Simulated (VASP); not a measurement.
Level of theory: PBE GGA, VASP's PBE PAW potentials (set 64) (plane waves; VASP).

A VASP calculation is set up with these files.

### INCAR
```
SYSTEM=Ru16C
LORBIT=11   ! lm-projected
LWAVE=.FALSE.
NELM=100
ENCUT=400
ALGO=Normal   ! blocked Davidson
GGA=PE
LREAL=.FALSE.   ! projection in real space or not
EDIFF=1E-6   ! SCF stop (eV)
IDIPOL=3
LDIPOL=.TRUE.
LCHARG=.FALSE.
DIPOL=0.5 0.5 0.5
SIGMA=0.1
PREC=Normal
LVHAR=.TRUE.
LMAXMIX=4   ! l cut-off of mixed one-centre charges
ISMEAR=1   ! Methfessel-Paxton
NELMIN=4
LASPH=.TRUE.
```

POSCAR:
```
Ru16C
5.432020
  1.0000000822   0.0000000000   0.0000000000
  0.5000000411   0.8660255324   0.0000000000
  0.0000000000   0.0000000000   3.7567325154
Ru C
16 1
Cart
  1.0006299957   0.2903215076   1.3015941134
  0.4993691276   0.2903215076   1.3015941134
  1.2499996027   0.7190515147   1.2974957418
  0.7499995616   0.7216833440   1.2977811614
  0.9993924396   0.0009974312   1.6812440268
  0.5006076836   0.0009974312   1.6812440268
  0.2500000206   0.4325416732   1.6724236185
  0.7500000617   0.4339117845   1.6767325449
  1.0021176367   0.2871947804   2.0824504079
  0.4978814866   0.2871947804   2.0824504079
  1.2499996027   0.7188686315   2.0720868883
  0.7499995616   0.7172508864   2.0748762551
  0.9863068988   0.0078480568   2.4896374992
  0.5136932245   0.0078480568   2.4896374992
  1.2500001028   0.4350577943   2.4587272161
  0.7500000616   0.4266738563   2.4599866077
  0.7500000616   0.8617637357   2.7091353031
```

**KPOINTS**
```
Automatic mesh
0
G
 6 6 1
```

POTCAR, in this order: Ru C (PBE.64 set). Program: vasp_std. Read from the step before: WAVECAR.

Output of the run:

OUTCAR:
```
 ion  position               nearest neighbor table
   1  0.833  0.335  0.346-   7 2.55   8 2.57   5 2.59   3 2.69   2 2.71   4 2.71   4 2.72   2 2.72
                             3 2.74
   2  0.332  0.335  0.346-   7 2.55   8 2.57   6 2.59   3 2.69   1 2.71   4 2.71   4 2.72   1 2.72
                             3 2.74
   3  0.835  0.830  0.345-   7 2.56   6 2.61   5 2.61   1 2.69   2 2.69   4 2.72   4 2.72   2 2.74
                             1 2.74
   4  0.333  0.833  0.345-   8 2.58   5 2.61   6 2.61   2 2.71   1 2.71   3 2.72   3 2.72   1 2.72
                             2 2.72
   5  0.999  0.001  0.448-   1 2.59   4 2.61   3 2.61  11 2.64  12 2.66   9 2.68   6 2.71   7 2.71
                             8 2.71   8 2.72   7 2.72   6 2.72
   6  0.500  0.001  0.448-   2 2.59   4 2.61   3 2.61  11 2.64  12 2.66  10 2.68   5 2.71   7 2.71
                             8 2.71   8 2.72   7 2.72   5 2.72
   7  0.000  0.499  0.445-   2 2.55   1 2.55   3 2.56  11 2.67   6 2.71   5 2.71   8 2.72   8 2.72
                            10 2.72   9 2.72   5 2.72   6 2.72
   8  0.499  0.501  0.446-   1 2.57   2 2.57   4 2.58  12 2.65   5 2.71   6 2.71   9 2.71  10 2.71
                             7 2.72   7 2.72   6 2.72   5 2.72
   9  0.836  0.332  0.554-  15 2.58  16 2.58   5 2.68  13 2.68  10 2.69  11 2.70  12 2.71   8 2.71
                             7 2.72  12 2.72  11 2.73  10 2.74
  10  0.332  0.332  0.554-  15 2.58  16 2.58   6 2.68  14 2.68   9 2.69  11 2.70  12 2.71   8 2.71
                             7 2.72  12 2.72  11 2.73   9 2.74
  11  0.835  0.830  0.552-  15 2.61   6 2.64   5 2.64   7 2.67   9 2.70  10 2.70  12 2.72  12 2.72
                            10 2.73   9 2.73  14 2.74  13 2.74
  12  0.336  0.828  0.552-  16 2.62   8 2.65   5 2.66   6 2.66  10 2.71   9 2.71  11 2.72  11 2.72
                             9 2.72  10 2.72  13 2.80  14 2.80
...
```

File OSZICAR:
```
       N       E                     dE             d eps       ncg     rms          rms(c)
DAV:   1    -0.147821953080E+03   -0.14782E+03   -0.28620E-02  3556   0.682E-01    0.639E-01
DAV:   2    -0.149142567452E+03   -0.13206E+01   -0.58161E+00  3709   0.101E+01    0.861E+00
DAV:   3    -0.147795204287E+03    0.13474E+01   -0.46361E+00  4036   0.910E+00    0.427E-01
DAV:   4    -0.147816218074E+03   -0.21014E-01   -0.24456E-01  2884   0.103E+00    0.371E-01
DAV:   5    -0.147814857217E+03    0.13609E-02   -0.16085E-02  2924   0.523E-01    0.124E-01
DAV:   6    -0.147814762323E+03    0.94894E-04   -0.22787E-03  2988   0.213E-01    0.832E-02
DAV:   7    -0.147814699740E+03    0.62584E-04   -0.32511E-04  3268   0.638E-02    0.571E-02
DAV:   8    -0.147814683388E+03    0.16351E-04   -0.75179E-05  3053   0.365E-02    0.448E-02
DAV:   9    -0.147814681218E+03    0.21702E-05   -0.47322E-05  3348   0.285E-02    0.382E-02
DAV:  10    -0.147814663384E+03    0.17834E-04   -0.71417E-05  3086   0.337E-02    0.213E-02
DAV:  11    -0.147814658897E+03    0.44876E-05   -0.29984E-05  3156   0.210E-02    0.107E-02
DAV:  12    -0.147814658115E+03    0.78175E-06   -0.12993E-05  3012   0.135E-02    0.818E-03
DAV:  13    -0.147814658077E+03    0.38423E-07   -0.33956E-06  1652   0.855E-03
   1 F= -.14781466E+03 E0= -.14781317E+03  d E =-.445190E-02
```

**OUTCAR**
```
------------------------ aborting loop because EDIFF is reached ----------------------------------------
  FORCE on cell =-STRESS in cart. coord.  units (eV):
  Direction    XX          YY          ZZ          XY          YZ          ZX
  --------------------------------------------------------------------------------------
  Total       -8.3720156    -11.2541391     -4.3060226      0.0000000      0.3036917      0.0000000
  in kB      -25.7226392    -34.5778331    -13.2300595      0.0000000      0.9330790      0.0000000
  external PRESSURE =     -24.5101773 kB  Pullay stress =       0.0000000 kB
  volume of cell :      521.46
      direct lattice vectors                 reciprocal lattice vectors
     5.432020446  0.000000000  0.000000000     0.184093563 -0.106286461  0.000000000
     2.716010223  4.704268013  0.000000000     0.000000000  0.212572923  0.000000000
     0.000000000  0.000000000 20.406646158     0.000000000  0.000000000  0.049003643
 POSITION                                       TOTAL-FORCE (eV/Angst)
 -----------------------------------------------------------------------------------
      5.43544      1.57703      7.07029        -0.035582      0.005079     -0.104468
      2.71258      1.57703      7.07029         0.035582      0.005079     -0.104468
      6.79002      3.90590      7.04802         0.000000     -0.031714      0.025838
      4.07401      3.92020      7.04957        -0.000000      0.011436     -0.045422
      5.42872      0.00542      9.13255        -0.001952     -0.072464      0.269716
      2.71931      0.00542      9.13255         0.001952     -0.072464      0.269716
      1.35801      2.34958      9.08464         0.000000      0.063972      0.282050
      4.07402      2.35702      9.10804        -0.000000     -0.017850      0.441369
      5.44352      1.56005     11.31191        -0.074480     -0.170685     -0.052428
      2.70450      1.56005     11.31191         0.074480     -0.170685     -0.052428
      6.79002      3.90491     11.25562         0.000000      0.029335      0.092425
      4.07401      3.89612     11.27077        -0.000000      0.223054     -0.191996
      5.35764      0.04263     13.52376         0.177147      0.201095     -0.347805
      2.79039      0.04263     13.52376        -0.177147      0.201095     -0.347805
      6.79003      2.36324     13.35586        -0.000000     -0.087478      0.066048
      4.07402      2.31770     13.36270        -0.000000      0.187977      0.211134
      4.07402      4.68112     14.71608         0.000000     -0.304782     -0.411474
 -----------------------------------------------------------------------------------
    total drift:                                0.001146      0.001136      0.001920
  FREE ENERGIE OF THE ION-ELECTRON SYSTEM (eV)
  ---------------------------------------------------
  free  energy   TOTEN  =      -147.8146580765 eV

  energy  without entropy=     -147.8102061724  energy(sigma->0) =     -147.81317411

 total charge

# of ion       s       p       d       tot
------------------------------------------
    1        0.619   0.609   6.561   7.789
    2        0.619   0.609   6.561   7.789
    3        0.609   0.599   6.549   7.757
    4        0.605   0.598   6.543   7.746
    5        0.635   0.821   6.587   8.043
    6        0.635   0.821   6.587   8.043
    7        0.642   0.831   6.585   8.058
    8        0.636   0.827   6.579   8.042
    9        0.629   0.805   6.568   8.002
   10        0.629   0.805   6.568   8.002
   11        0.624   0.779   6.590   7.993
   12        0.612   0.771   6.545   7.928
   13        0.642   0.801   6.699   8.142
   14        0.642   0.801   6.699   8.142
   15        0.598   0.606   6.555   7.760
   16        0.597   0.617   6.556   7.769
   17        0.962   1.322   0.000   2.284
--------------------------------------------------
tot         10.936  13.023 105.331 129.290
```
(Selected blocks of OUTCAR.)

This is a static run, converged electronically, on a geometry that is not fully relaxed: the force on C, at a bridge site, is still 0.51 eV/Å.  At this cut-off the stress carries a Pulay error, which pulls relaxed volumes low.

The cell is a thin slab with vacuum, built from Ru (hcp): (001) face, C adsorbed.
